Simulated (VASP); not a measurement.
Data:

```
CELL_PARAMETERS angstrom
      0.00000     2.76646     2.76646
      2.72557     0.04088     2.72557
      2.72557     2.72557     0.04088
ATOMIC_POSITIONS crystal
  Si 0.25000 0.25000 0.25000
  Si 0.75000 0.75000 0.75000
  Ni 0.00000 0.00000 0.00000
```

All values below come from PBE GGA, VASP's PBE PAW potentials (set 64) (plane waves; VASP 6.6.1). Numerical set-up: 480 eV cut-off, 10×10×10 Γ-centred mesh, first-order Methfessel-Paxton smearing of 0.10 eV, potentials Si Ni.

**Question.** Predict the energy per atom (σ→0), largest force, band gap (on the k-mesh) with the smallest direct gap where there is one.

**Answer.** 
| Item | Result |
|---|---|
| band gap (on the k-mesh) | none (metal, semimetal or under 0.01 eV) |
| energy per atom (σ→0) | -5.785 eV/atom |
| largest force | 0.208 eV/Å |

The compound is NiSi2 in the fluorite structure. This cell was strained or had an atom moved on purpose. The run is not spin-polarised, so no magnetic state was tried.
